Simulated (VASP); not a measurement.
# Na2Ta2Ge2O9 (a cell with a defect) in VASP: a series of runs

One crystal, Na2Ta2Ge2O9 (a cell with a defect), is run at these levels: PBE; tasks: single point, molecular dynamics.

Everything below comes from runs of VASP 6.6.1. Logs are shortened: lines on timing, memory, paths and dates and some standing lists are left out, and cuts for length are marked.

## (1) The crystal as given

The cell holds a defect, 15 atoms: a = 5.627 Å, b = 5.792 Å, c = 7.441 Å, α = 76.53°, β = 74.33°, γ = 105.51°.

The cell was built by a generator and needn't be a form met in nature.

## (2) Single point, PBE

INCAR reads:

```
  PREC = Accurate
  ENCUT = 520
  EDIFF = 1E-7
  ISMEAR = -1
  SIGMA = 0.05
  LREAL = Auto
  LASPH = True
  NELM = 60
  ALGO = Fast
  ISIF = 2
  LWAVE = False
  LCHARG = False
  GGA = PE
  NBANDS = 72
```

KPOINTS reads:

```
Automatic mesh
0
Gamma
  3 3 2
```

POSCAR reads:

```
Na2Ta2Ge2O9
1.0
    3.3880310000      4.4920350000     -0.0639500000
    3.5231640000     -4.5957180000      0.0917820000
    3.1170000000      0.0701670000     -6.7563270000
Na Ta Ge O
2 2 2 9
Direct
    0.3223255103      0.6665725798      0.2552928016
    0.6779392390      0.3290313849      0.7435214347
    0.0067161244      0.0094838001      0.9953511643
    0.9997615297      0.0061945595      0.4973087891
    0.3175577857      0.6765430963      0.7433494054
    0.6911456050      0.3188263559      0.2485039222
    0.0650912376      0.9207016221      0.2565579274
    0.9464066606      0.0642675476      0.7468565240
    0.2453995618      0.3622388372      0.9194795786
    0.3718918059      0.2530630583      0.4192917472
    0.7513404167      0.6305185490      0.0800375757
    0.2854285474      0.8830327795      0.8932919261
    0.1000229139      0.7033829156      0.6130673405
    0.6946901012      0.1045463280      0.1192183326
    0.8906578476      0.3050549178      0.3866654147
```

Potentials or basis: VASP PAW PBE potentials, release 64 (Na_pv, Ta_pv, Ge_d, O).

Command:

```bash
> cat potpaw_PBE.64/Na_pv/POTCAR potpaw_PBE.64/Ta_pv/POTCAR potpaw_PBE.64/Ge_d/POTCAR potpaw_PBE.64/O/POTCAR > POTCAR
> mpirun -np 1 vasp_std > vasp.out
```

OUTCAR:

```text
PREC = Accurate
   ENCUT = 520
   EDIFF = 1E-7
   ISMEAR = -1
   LREAL = Auto
   LASPH = True
   NELM = 60
   ISIF = 2
   GGA = PE

 ion  position               nearest neighbor table
   1  0.322  0.667  0.255-   7 2.32
   2  0.678  0.329  0.744-
   3  0.007  0.009  0.995-   8 1.94  12 1.95   9 1.97  14 2.03   7 2.03  11 2.11
   4  1.000  0.006  0.497-   8 1.92   7 1.94  10 2.03  13 2.06  15 2.06
   5  0.318  0.677  0.743-  13 1.77  12 1.83   9 1.84
   6  0.691  0.319  0.249-  15 1.72  14 1.74  10 1.78  11 1.83
   7  0.065  0.921  0.257-   4 1.94   3 2.03   1 2.32
   8  0.946  0.064  0.747-   4 1.92   3 1.94
   9  0.245  0.362  0.919-   5 1.84   3 1.97
  10  0.372  0.253  0.419-   6 1.78   4 2.03
  11  0.751  0.631  0.080-   6 1.83   3 2.11
  12  0.285  0.883  0.893-   5 1.83   3 1.95
  13  0.100  0.703  0.613-   5 1.77   4 2.06
  14  0.695  0.105  0.119-   6 1.74   3 2.03
  15  0.891  0.305  0.387-   6 1.72   4 2.06

  LATTYP: Found a triclinic cell.
 ALAT       =     5.6268305555
 B/A-ratio  =     1.6154905781
 C/A-ratio  =     1.3224151147
 COS(alpha) =     0.0187557348
 COS(beta)  =     0.2700727770
 COS(gamma) =     0.7893624059

  Lattice vectors:

 A1 = (  -3.3880310000,  -4.4920350000,   0.0639500000)
 A2 = (   0.1351330000,  -9.0877530000,   0.1557320000)
 A3 = (  -3.1170000000,  -0.0701670000,   6.7563270000)

Analysis of symmetry for initial positions (statically):
=====================================================================
 Subroutine PRICEL returns:
 Original cell was already a primitive cell.

 Routine SETGRP: Setting up the symmetry group for a
 triclinic supercell.

 Subroutine GETGRP returns: Found  1 space group operations
 (whereof  1 operations were pure point group operations)
 out of a pool of  2 trial point group operations.

The static configuration has the point symmetry C_1 .

Analysis of symmetry for dynamics (positions and initial velocities):
=====================================================================
 Subroutine PRICEL returns:
 Original cell was already a primitive cell.

 Routine SETGRP: Setting up the symmetry group for a
 triclinic supercell.

 Subroutine GETGRP returns: Found  1 space group operations
 (whereof  1 operations were pure point group operations)
 out of a pool of  2 trial point group operations.

The dynamic configuration has the point symmetry C_1 .

 Subroutine INISYM returns: Found  1 space group operations
 (whereof  1 operations are pure point group operations),
 and found     1 'primitive' translations

----------------------------------------------------------------------------------------

                                     Primitive cell

  volume of cell :     212.4572

  direct lattice vectors                    reciprocal lattice vectors
     3.388031000  4.492035000 -0.063950000     0.146117608  0.113386301  0.068588238
     3.523164000 -4.595718000  0.091782000     0.142829589 -0.106804177  0.064784564
     3.117000000  0.070167000 -6.756327000     0.000557250 -0.002524116 -0.147778543

  length of vectors
     5.626830556  5.791522463  7.441005775     0.197259106  0.189748421  0.147801149

  position of ions in fractional coordinates (direct lattice)
     0.322325510  0.666572580  0.255292802
     0.677939239  0.329031385  0.743521435
     0.006716124  0.009483800  0.995351164
     0.999761530  0.006194560  0.497308789
     0.317557786  0.676543096  0.743349405
     0.691145605  0.318826356  0.248503922
     0.065091238  0.920701622  0.256557927
     0.946406661  0.064267548  0.746856524
     0.245399562  0.362238837  0.919479579
     0.371891806  0.253063058  0.419291747
     0.751340417  0.630518549  0.080037576
     0.285428547  0.883032779  0.893291926
     0.100022914  0.703382916  0.613067341
     0.694690101  0.104546328  0.119218333
     0.890657848  0.305054918  0.386665415

  ion indices of the primitive-cell ions
   primitive index   ion index
                 1           1
                 2           2
                 3           3
                 4           4
[... 48 lines left out ...]
  Fermi-wavevector in a.u.,A,eV,Ry     =   1.345690  2.542985 24.638541  1.810882
  Thomas-Fermi vector in A             =   2.473583
   LORBIT       =      0    0 simple, 1 ext, 2 COOP (PROOUT), +10 PAW based schemes
   GGA     = PE    functional components
   LHFCALC =     F    Hartree Fock is set to
   AEXX    =    0.0000 exact exchange contribution
   IVDW    =     0    specifies the selected vdW correction
   LEPSILON=     F    determine dielectric tensor
   LRPA    =     F    only Hartree local field effects (RPA)
 non-spin polarized calculation
 RMM-DIIS sequential band-by-band and
  energy-cutoff  :      520.00
  volume of cell :      212.46
 maximum number of plane-waves:      5740
 NGX is ok and might be reduce to    42
   NGX = 21   NGY = 21   NGZ = 27

 number of electron     118.0000000 magnetization

 Free energy of the ion-electron system (eV)
  ---------------------------------------------------
  ext. energy  EPLUGINS =         0.00000000
  ---------------------------------------------------
  free energy    TOTEN  =      -111.93384377 eV

  energy without entropy =     -111.93384373  energy(sigma->0) =     -111.93384375

 E-fermi :   3.0971     XC(G=0):  -9.7403

 val. band max:        2.2638867999   @ k =   0.3333   0.0000   0.0000
 cond. band min:       3.8810240144   @ k =   0.0000   0.0000   0.0000
 fundamental gap:      1.6171372145
 Fermi energy:         3.0970941670

 k-point     1 :       0.0000    0.0000    0.0000
  band No.  band energies     occupation
      1     -33.5791      2.00000
      2     -33.5339      2.00000
      3     -33.5010      2.00000
      4     -33.1579      2.00000
      5     -33.0914      2.00000
      6     -33.0302      2.00000
[... 729 lines left out ...]
     70       8.2886      0.00000
     71       9.0209      0.00000
 [bands above 71 left out]

------------------------ aborting loop because EDIFF is reached ----------------------------------------

  FORCE on cell =-STRESS in cart. coord.  units (eV):
  Direction    XX          YY          ZZ          XY          YZ          ZX
  --------------------------------------------------------------------------------------
  -------------------------------------------------------------------------------------
  Total       -3.0992780     -2.1689400      1.5116906      3.0747030      2.1442020     -5.3802917
  in kB      -23.3722069    -16.3563622     11.3999276     23.1868826     16.1698091    -40.5737375
  external PRESSURE =      -9.4428805 kB  Pullay stress =       0.0000000 kB

 VOLUME and BASIS-vectors are now :
 -----------------------------------------------------------------------------
  energy-cutoff  :      520.00
  volume of cell :      212.46
      direct lattice vectors                 reciprocal lattice vectors
     3.388031000  4.492035000 -0.063950000     0.146117608  0.113386301  0.068588238
     3.523164000 -4.595718000  0.091782000     0.142829589 -0.106804177  0.064784564
     3.117000000  0.070167000 -6.756327000     0.000557250 -0.002524116 -0.147778543

 POSITION                                       TOTAL-FORCE (eV/Angst)
 -----------------------------------------------------------------------------------
      4.23624     -1.59757     -1.68428         0.043566      0.057266      0.161466
      5.77367      1.58536     -5.03663        -0.068142      0.004278     -0.184613
      3.15868      0.05643     -6.72448        -0.435663      1.033085     -0.431451
      4.95916      4.49739     -3.42335         1.660170      1.686554      0.769058
      5.77649     -1.63056     -4.98053         2.598435      1.818438      1.011406
      4.23949      1.65685     -1.69391        -0.012174     -2.306390      1.612707
      4.26401     -3.92089     -1.65305        -0.126612     -0.815047     -0.655191
      5.76083      4.00834     -5.10063        -0.456701     -0.926231     -0.156975
      4.97367     -0.49789     -6.19475        -0.778659     -0.085679     -0.238567
      3.45850      0.53697     -2.83343        -1.498539     -0.518633     -0.398024
      5.01646      0.48298     -0.53094         0.199411      0.341371     -0.892638
      6.86250     -2.71333     -5.97258         0.340556     -0.150695     -0.349926
      4.72794     -2.74023     -4.08392        -1.374142     -1.962795      0.775269
      3.09357      2.64847     -0.84031        -0.623716      0.385770      0.277409
      5.29757      2.62605     -2.64140         0.532211      1.438708     -1.299929
 -----------------------------------------------------------------------------------
    total drift:                                0.004017     -0.002644      0.000873

  FREE ENERGIE OF THE ION-ELECTRON SYSTEM (eV)
  ---------------------------------------------------
  free  energy   TOTEN  =      -111.9338437683 eV

  energy  without entropy=     -111.9338437309  energy(sigma->0) =     -111.93384375
```

Wall time 8.4 min (1 thread of Intel Xeon 6975P-C (Granite Rapids), shared host); peak memory 0.41 GiB.

What came out:

- Free energy: -111.9338 eV
- Pressure: -0.9 GPa
- Largest force: 3.329 eV/Å
- Band gap on the k mesh: 1.62 eV, indirect (least direct gap 1.76 eV)

Forces in eV/Å, atoms in the order of the input:
```
Na   0.044  0.057  0.161
Na  -0.068  0.004 -0.185
Ta  -0.436  1.033 -0.431
Ta   1.660  1.687  0.769
Ge   2.598  1.818  1.011
Ge  -0.012 -2.306  1.613
O   -0.127 -0.815 -0.655
O   -0.457 -0.926 -0.157
O   -0.779 -0.086 -0.239
O   -1.499 -0.519 -0.398
O    0.199  0.341 -0.893
O    0.341 -0.151 -0.350
O   -1.374 -1.963  0.775
O   -0.624  0.386  0.277
O    0.532  1.439 -1.300
```

Caveat: the k mesh is coarse (spacing up to 0.46 Å⁻¹), so the values aren't converged; spin-orbit coupling is left out, which moves the levels of the heavy elements. As with any semilocal functional, this PBE gap is likely too small.

## (3) Single point, PBE

INCAR reads:

```
PREC = Accurate
ENCUT = 520
EDIFF = 1E-7
ISMEAR = -1
SIGMA = 0.05
LREAL = Auto
LASPH = True
NELM = 60
ALGO = Fast
ISIF = 2
LWAVE = False
LCHARG = True
GGA = PE
LELF = True
LVHAR = True
NBANDS = 72
```

KPOINTS is that of step 2.

POSCAR reads:

```
Na2Ta2Ge2O9
1.0
    3.3880310000      4.4920350000     -0.0639500000
    3.5231640000     -4.5957180000      0.0917820000
    3.1170000000      0.0701670000     -6.7563270000
Na Ta Ge O
2 2 2 9
Direct
    0.3242016497      0.6661098542      0.2553748803
    0.6799499870      0.3320757384      0.7403381710
    0.0054405349      0.0088919240      0.9956062216
    1.0008748807      0.0065798659      0.4973878506
    0.3193430034      0.6768630516      0.7427816711
    0.6904137940      0.3193310071      0.2480985418
    0.0646786623      0.9225985729      0.2595529704
    0.9460598102      0.0642974091      0.7449938139
    0.2495075572      0.3619317466      0.9192293107
    0.3716891242      0.2544130097      0.4190843657
    0.7471070502      0.6346313602      0.0820150120
    0.2841093905      0.8792265543      0.8909455354
    0.0928793526      0.7033078482      0.6142807129
    0.6947317300      0.0978729436      0.1192184571
    0.8916341845      0.3034102596      0.3902408208
```

Potentials or basis: VASP PAW PBE potentials, release 64 (Na_pv, Ta_pv, Ge_d, O).

Command:

```bash
> cat potpaw_PBE.64/Na_pv/POTCAR potpaw_PBE.64/Ta_pv/POTCAR potpaw_PBE.64/Ge_d/POTCAR potpaw_PBE.64/O/POTCAR > POTCAR
> mpirun -np 1 vasp_std > vasp.out
```

It took 14 min on 1 thread of Intel Xeon 6975P-C (Granite Rapids), shared host; peak memory 0.41 GiB.

Results (log left out):

* Free energy: -112.0598 eV
* Pressure: -1.1 GPa
* Largest force: 2.975 eV/Å
* Band gap on the k mesh: 1.62 eV, indirect (least direct gap 1.77 eV)

Forces in eV/Å, atoms in the order of the input:
```
Na   0.014 -0.021  0.123
Na  -0.096  0.021 -0.158
Ta  -0.162  1.304 -0.096
Ta   1.487  1.633  0.595
Ge   2.008  1.664  1.433
Ge   0.119 -1.665  1.366
O   -0.499 -0.594  0.202
O   -0.045 -0.993 -0.901
O   -1.000 -0.081 -0.298
O   -1.293 -0.302 -0.273
O   -0.005  0.754 -0.997
O    0.541 -0.561 -0.747
O   -1.023 -1.360  0.456
O   -0.040 -0.398 -0.133
O   -0.006  0.600 -0.572
```

Stress tensor (GPa, compression positive):
```
-2.99  1.70 -3.62
 1.70 -1.55  2.47
-3.62  2.47  1.23
```

Levels at points of the mesh, in eV from the valence-band top:
| k point | band 56 | band 57 | band 58 | band 59 | band 60 | band 61 | band 62 | band 63 |
| --- | --- | --- | --- | --- | --- | --- | --- | --- |
| (0.00, 0.00, 0.00) | -1.87 | -1.76 | -1.45 | -0.57 | 1.62 | 2.34 | 2.44 | 2.79 |
| (0.00, 0.00, 0.50) | -1.88 | -1.81 | -1.54 | -0.24 | 2.24 | 2.27 | 2.99 | 3.03 |

Caveat: the k mesh is coarse (spacing up to 0.46 Å⁻¹), so the values aren't converged; spin-orbit coupling is left out, which moves the levels of the heavy elements.

## (4) Single point, PBE

INCAR reads:

```
ALGO     = Fast           # electronic algorithm
EDIFF    = 1E-6           # SCF threshold, eV
ENCUT    = 520            # plane-wave cutoff, eV
GGA      = PE             # functional
ISIF     = 2              # what is computed and relaxed
ISMEAR   = -1             # smearing method
LASPH    = T              # aspherical terms in the spheres
LCHARG   = T              # write CHGCAR
LELF     = T              # ELF
LREAL    = Auto         
LVHAR    = T            
LWAVE    = F              # write WAVECAR
NBANDS   = 72             # bands
NELM     = 80             # most SCF steps
PREC     = Accurate       # precision mode
SIGMA    = 0.05           # smearing width, eV
```

KPOINTS reads:

```
k-points
0
Gamma
  3 3 2
```

POSCAR reads:

```
Na2Ta2Ge2O9
1.0
    3.3880310000      4.4920350000     -0.0639500000
    3.5231640000     -4.5957180000      0.0917820000
    3.1170000000      0.0701670000     -6.7563270000
Na Ta Ge O
2 2 2 9
Direct
    0.3258458801      0.6657626976      0.2553695503
    0.6815807676      0.3345786891      0.7377063323
    0.0044092127      0.0082998227      0.9958286218
    1.0020666251      0.0069527514      0.4974066496
    0.3216230442      0.6773965572      0.7420237382
    0.6896799333      0.3201382366      0.2474903740
    0.0635499651      0.9242900698      0.2620440323
    0.9447242830      0.0645315173      0.7441263151
    0.2519689168      0.3607139351      0.9192830119
    0.3700249246      0.2545417955      0.4191628471
    0.7435836683      0.6373426334      0.0845575423
    0.2827268526      0.8765058371      0.8896024536
    0.0851136173      0.7034616291      0.6149033490
    0.6944609944      0.0922457818      0.1192940664
    0.8927031652      0.3013510050      0.3938514566
```

Command:

```bash
> cat potpaw_PBE.64/Na_pv/POTCAR potpaw_PBE.64/Ta_pv/POTCAR potpaw_PBE.64/Ge_d/POTCAR potpaw_PBE.64/O/POTCAR > POTCAR
> mpirun -np 1 vasp_std > vasp.out
```

It took 7.1 min on 1 thread of Intel Xeon 6975P-C (Granite Rapids), shared host; peak memory 0.42 GiB.

Results (log left out):

```
Free energy            : -112.1135 eV
Pressure               : -1.0 GPa
Largest force          : 2.658 eV/Å
Band gap on the k mesh : 1.66 eV, indirect (least direct gap 1.80 eV)
```

Forces in eV/Å, atoms in the order of the input:
```
Na  -0.019 -0.104  0.084
Na  -0.122  0.043 -0.144
Ta   0.074  1.450  0.205
Ta   1.383  1.556  0.372
Ge   1.428  1.452  1.709
Ge   0.223 -1.110  1.000
O   -0.834 -0.381  0.922
O    0.243 -1.026 -1.468
O   -1.058 -0.128 -0.292
O   -1.000 -0.036 -0.102
O   -0.185  1.044 -1.024
O    0.642 -0.775 -0.991
O   -0.667 -0.693  0.099
O    0.366 -1.051 -0.459
O   -0.474 -0.242  0.089
```

Stress tensor (GPa, compression positive):
```
-3.34  1.03 -3.16
 1.03 -1.17  3.08
-3.16  3.08  1.43
```

Levels at points of the mesh, in eV from the valence-band top:
| k point | band 57 | band 58 | band 59 | band 60 | band 61 | band 62 |
| --- | --- | --- | --- | --- | --- | --- |
| (0.00, 0.00, 0.00) | -1.72 | -1.44 | -0.57 | 1.66 | 2.47 | 2.58 |
| (0.00, 0.00, 0.50) | -1.78 | -1.54 | -0.24 | 2.18 | 2.45 | 3.06 |

Caveat: the k mesh is coarse (spacing up to 0.46 Å⁻¹), so the values aren't converged; spin-orbit coupling is left out, which moves the levels of the heavy elements. Expect the measured gap to be larger: semilocal functionals such as PBE lack the derivative discontinuity.

## (5) Molecular dynamics, PBE

INCAR reads:

```
PREC = Accurate
ENCUT = 520
EDIFF = 1E-5
ISMEAR = -1
SIGMA = 0.05
LREAL = Auto
LASPH = T
NELM = 60
ALGO = Fast
ISIF = 2
LWAVE = F
LCHARG = T
GGA = PE
IBRION = 0
NSW = 20
POTIM = 0.5
TEBEG = 300.0
TEEND = 300.0
ISYM = 0
NELMIN = 4
RANDOM_SEED = 203730 0 0
MDALGO = 1
ANDERSEN_PROB = 0.0
```

KPOINTS reads:

```
regular mesh
0
Gamma
  3 3 2
```

POSCAR reads:

```
Na2Ta2Ge2O9
1.0
    3.3880310000      4.4920350000     -0.0639500000
    3.5231640000     -4.5957180000      0.0917820000
    3.1170000000      0.0701670000     -6.7563270000
Na Ta Ge O
2 2 2 9
Direct
    0.3205700000      0.6670910000      0.2550880000
    0.6758140000      0.3258730000      0.7468460000
    0.0080150000      0.0099500000      0.9951300000
    0.9989730000      0.0058820000      0.4971530000
    0.3168280000      0.6766120000      0.7436710000
    0.6916280000      0.3188920000      0.2485330000
    0.0643320000      0.9190280000      0.2543240000
    0.9454350000      0.0643760000      0.7488950000
    0.2402080000      0.3615900000      0.9200080000
    0.3698030000      0.2503300000      0.4199450000
    0.7556360000      0.6259460000      0.0790210000
    0.2867330000      0.8871940000      0.8960590000
    0.1044260000      0.7039580000      0.6110230000
    0.6944660000      0.1103490000      0.1188780000
    0.8908170000      0.3054800000      0.3845020000
```

Command:

```bash
> cat potpaw_PBE.64/Na_pv/POTCAR potpaw_PBE.64/Ta_pv/POTCAR potpaw_PBE.64/Ge_d/POTCAR potpaw_PBE.64/O/POTCAR > POTCAR
> mpirun -np 1 vasp_std > vasp.out
```

Wall time 28 min (1 thread of Intel Xeon 6975P-C (Granite Rapids), shared host); peak memory 0.58 GiB.

The path:
```tsv
step	potential energy change (eV)	largest force (eV/Å)	pressure (GPa)	volume (Å³)	temperature (K)
1	0.0000	3.4796	-0.61	212.46	301
2	-0.0058	3.4394	-0.49	212.46	304
3	-0.0151	3.3997	-0.49	212.46	309
4	-0.0279	3.3528	-0.46	212.46	316
5	-0.0441	3.3020	-0.46	212.46	325
6	-0.0634	3.2448	-0.43	212.46	336
7	-0.0857	3.2372	-0.45	212.46	348
8	-0.1105	3.2177	-0.43	212.46	362
9	-0.1377	3.1886	-0.44	212.46	377
10	-0.1668	3.1486	-0.43	212.46	393
11	-0.1973	3.0958	-0.44	212.46	410
12	-0.2288	3.0311	-0.44	212.46	427
13	-0.2609	2.9571	-0.44	212.46	445
14	-0.2931	2.8755	-0.44	212.46	463
15	-0.3251	2.7860	-0.43	212.46	481
16	-0.3564	2.6898	-0.43	212.46	498
17	-0.3866	2.5874	-0.41	212.46	515
18	-0.4156	2.4797	-0.39	212.46	531
19	-0.4429	2.3689	-0.38	212.46	546
20	-0.4685	2.2554	-0.35	212.46	560
```

Caveat: the k mesh is coarse (spacing up to 0.46 Å⁻¹), so the values aren't converged. Spin-orbit coupling is left out, which matters for the levels of Ta.
